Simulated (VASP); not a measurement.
These are PBE GGA, VASP's PBE PAW potentials (set 64) (plane waves; VASP 6.6.1) values and carry that method's errors.

VASP input:

**INCAR**
```
SYSTEM = SnS2
PREC = Accurate; ENCUT = 480; LREAL = .FALSE.
LASPH = .TRUE.
EDIFF = 1E-7; NELM = 100; ALGO = Normal
LMAXMIX = 4
ISMEAR = 0; SIGMA = 0.05
GGA = PE
ISIF = 2
LWAVE = .FALSE.; LCHARG = .FALSE.
```

File KPOINTS:
```
Automatic mesh
0
Gamma
6 6 4
0 0 0
```

File POSCAR:
```
SnS2
1
    1.8140376390    -3.1420056391     0.0000000000
    1.8140376390     3.1420056391     0.0000000000
    0.0000000000     0.0000000000     6.5573833090
Sn S
1 2
Direct
  1.0000000000   1.0000000000   0.0000000000
  0.3333330000   0.6666670000   0.2252964818
  0.6666670000   0.3333330000   0.7747035182
```

POTCAR, in this order: Sn_d S (PBE.64 set). Program: vasp_std.

The run wrote:

### OSZICAR
```
       N       E                     dE             d eps       ncg     rms          rms(c)
DAV:   1     0.200907711017E+03    0.20091E+03   -0.12029E+04   817   0.166E+03
DAV:   2     0.955935186724E+01   -0.19135E+03   -0.18770E+03   898   0.395E+02
DAV:   3    -0.129530990300E+02   -0.22512E+02   -0.22104E+02  1063   0.126E+02
DAV:   4    -0.136747243980E+02   -0.72163E+00   -0.72089E+00  1028   0.240E+01
DAV:   5    -0.136957213524E+02   -0.20997E-01   -0.20994E-01  1307   0.402E+00    0.875E+00
DAV:   6    -0.132081223204E+02    0.48760E+00   -0.12004E+00  1211   0.126E+01    0.634E+00
DAV:   7    -0.131807143310E+02    0.27408E-01   -0.33402E-01  1081   0.409E+00    0.188E+00
DAV:   8    -0.131793187871E+02    0.13955E-02   -0.33007E-02  1085   0.201E+00    0.660E-01
DAV:   9    -0.131797444431E+02   -0.42566E-03   -0.26114E-03  1032   0.430E-01    0.148E-01
DAV:  10    -0.131797385646E+02    0.58785E-05   -0.35016E-04  1183   0.173E-01    0.863E-02
DAV:  11    -0.131797944084E+02   -0.55844E-04   -0.85823E-05   948   0.621E-02    0.169E-02
DAV:  12    -0.131797960675E+02   -0.16591E-05   -0.35113E-06  1191   0.152E-02    0.156E-02
DAV:  13    -0.131797984361E+02   -0.23686E-05   -0.49118E-06   891   0.175E-02    0.401E-03
DAV:  14    -0.131797984399E+02   -0.37867E-08   -0.20293E-07  1102   0.336E-03
   1 F= -.13179798E+02 E0= -.13179798E+02  d E =-.286605E-11
```

File OUTCAR:
```
------------------------ aborting loop because EDIFF is reached ----------------------------------------
  FORCE on cell =-STRESS in cart. coord.  units (eV):
  Direction    XX          YY          ZZ          XY          YZ          ZX
  --------------------------------------------------------------------------------------
  Total        1.7296192      1.7296195      0.9068225      0.0000000      0.0000000      0.0000000
  in kB       37.0721068     37.0721134     19.4365440      0.0000000      0.0000000      0.0000000
  external PRESSURE =      31.1935881 kB  Pullay stress =       0.0000000 kB
  volume of cell :       74.75
      direct lattice vectors                 reciprocal lattice vectors
     1.814037639 -3.142005639  0.000000000     0.275628239 -0.159134024  0.000000000
     1.814037639  3.142005639  0.000000000     0.275628239  0.159134024  0.000000000
     0.000000000  0.000000000  6.557383309     0.000000000  0.000000000  0.152499854
  FREE ENERGIE OF THE ION-ELECTRON SYSTEM (eV)
  ---------------------------------------------------
  free  energy   TOTEN  =       -13.1797984399 eV

  energy  without entropy=      -13.1797984399  energy(sigma->0) =      -13.17979844
```
(Selected blocks of OUTCAR.)

Without a dispersion term in the relaxation, distances and binding between the weakly bound layers, chains or molecules are unreliable, and so is what depends on them.

The compound is SnS2 in the 1T layered structure. This cell was strained or had an atom moved on purpose.
